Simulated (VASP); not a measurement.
All values below come from HSE06 screened hybrid, VASP's PBE PAW potentials (set 64) (plane waves; VASP 6.6.1).

VASP input:

**KPOINTS**
```
Automatic
0
gamma
1 1 1
```

**INCAR**
```
! general
SYSTEM    =  B32CN31
PREC      =  Normal
ENCUT     =  400
LREAL     =  Auto
LASPH     =  .True.
ISYM      =  0
NELECT    =  254.0

! electronic loop
EDIFF     =  1E-5
NELM      =  50
NELMIN    =  4
ALGO      =  Normal

! smearing
ISMEAR    =  0
SIGMA     =  0.05

! functional
GGA       =  PE
LHFCALC   =  .True.
AEXX      =  0.25
HFSCREEN  =  0.2
PRECFOCK  =  Fast

! ions
ISIF      =  0

! output
LWAVE     =  .False.
LCHARG    =  .False.
```

File POSCAR:
```
B32CN31
1
    7.2488848260     0.0000000000     0.0000000000
    0.0000000000     7.2488848260     0.0000000000
    0.0000000000     0.0000000000     7.2488848260
B N C
32 31 1
Direct
  0.4979196399   0.0007092606   0.0009691494
  0.7491055506   0.2504336723   0.0012367197
  0.7491302276   0.0008501833   0.2508182657
  0.9988942307   0.0007355130   0.0010369342
  0.2485710792   0.2506460102   0.0005146962
  0.4996551844   0.4999559420   0.0012829460
  0.7488985657   0.7510333613   0.0004903917
  0.2485214218   0.0001957758   0.2510367180
  0.4943846348   0.2512414139   0.2517079525
  0.7483685012   0.5050540167   0.2516529212
  0.4996436798   0.0008297862   0.5003608903
  0.7484622969   0.2511340873   0.5053394441
  0.7489563529   0.0000706663   0.7513692441
  0.9988392180   0.5016310885   0.0009297369
  0.2488236864   0.7508381761   0.0011037790
  0.9986952572   0.2504231982   0.2508034864
  0.2484135256   0.4994574219   0.2500661308
  0.5001481012   0.7510984813   0.2500390244
  0.9989560692   0.0005259799   0.5020434894
  0.2484661486   0.2496787150   0.4998984044
  0.4930547159   0.5062915578   0.5065822056
  0.7498096143   0.7509583070   0.4997661750
  0.2488725147   0.0006975066   0.7511528469
  0.5001617102   0.2496999154   0.7513457945
  0.7497843246   0.4993816862   0.7513019248
  0.9993282292   0.7510368283   0.2509756693
  0.9987474863   0.4999389856   0.5003397053
  0.2478778178   0.7517010887   0.5024114404
  0.9994248780   0.2505649528   0.7514015839
  0.2478891157   0.5020396486   0.7521613377
  0.4975231613   0.7516987380   0.7521398539
  0.9988270419   0.7507069697   0.7511291050
  0.6262083731   0.1228173306   0.1231685011
  0.8768584594   0.3734157118   0.1230964773
  0.8769786835   0.1226071968   0.3737762043
  0.1249622754   0.1241461095   0.1244374114
  0.3727252861   0.3742720193   0.1230535780
  0.6253536401   0.6267907011   0.1230246172
  0.8754549395   0.8746748748   0.1244411660
  0.3727181109   0.1226209940   0.3745991242
  0.8770095820   0.6268088067   0.3745504611
  0.6254193069   0.1225543368   0.6271696769
  0.8770342312   0.3741209558   0.6272073278
  0.8754554086   0.1241337871   0.8749863064
  0.1251145257   0.6247961073   0.1244327513
  0.3748192501   0.8744706555   0.1245000585
  0.1245505387   0.3746080846   0.3749536842
  0.3759963986   0.6235085438   0.3740476239
  0.6249496718   0.8749469871   0.3749054280
  0.1252040063   0.1240667340   0.6251708910
  0.3760487892   0.3737098526   0.6238604891
  0.6257950502   0.6233857570   0.6237554881
  0.8754698319   0.8743086019   0.6251040643
  0.3748806908   0.1241840974   0.8747410927
  0.6249875932   0.3745826344   0.8753022456
  0.8753913185   0.6246752792   0.8747195392
  0.1257663722   0.8738131502   0.3743039114
  0.1257137695   0.6244760660   0.6249413270
  0.3750540382   0.8738757396   0.6248977437
  0.1257674615   0.3739389832   0.8741766274
  0.3750516206   0.6245004204   0.8743499764
  0.6256841184   0.8738421052   0.8742040164
  0.1252245283   0.8744138990   0.8747472115
  0.6312971473   0.3683265430   0.3687310120
```

POTCAR, in this order: B N C (PBE.64 set). Program: vasp_gam. Read from the step before: WAVECAR.

The cell is charged, with a uniform compensating background. The supercell is sampled at Γ alone, which is coarse: total energies, pressure and levels can be off, energies of defects by several tenths of an eV.

Q: Predict the energy per atom (σ→0), largest force.

A: 
| Item | Value |
|---|---|
| energy per atom (σ→0) | -10.206 eV/atom |
| largest force | 0.879 eV/Å |

**OSZICAR**
```
...
DAV:   3    -0.653176567310E+03    0.19609E-01   -0.50906E-02   368   0.547E-01    0.984E-01
DAV:   4    -0.653173088855E+03    0.34785E-02   -0.10436E-02   376   0.240E-01    0.577E-01
DAV:   5    -0.653171046535E+03    0.20423E-02   -0.34825E-03   368   0.172E-01    0.321E-01
DAV:   6    -0.653170802926E+03    0.24361E-03   -0.17374E-03   368   0.104E-01    0.164E-01
DAV:   7    -0.653170669270E+03    0.13366E-03   -0.12797E-04   352   0.388E-02    0.916E-02
DAV:   8    -0.653170630702E+03    0.38567E-04   -0.14184E-04   344   0.292E-02    0.499E-02
DAV:   9    -0.653170625947E+03    0.47549E-05   -0.28218E-05   248   0.144E-02
   1 F= -.65317063E+03 E0= -.65317063E+03  d E =-.295175E-13
```

The cell is a supercell with a defect, built from BN (zinc blende): C_N, charge +1. The cell's shape comes from a PBE relaxation. The run is not spin-polarised, so no state with unpaired spins was tried.
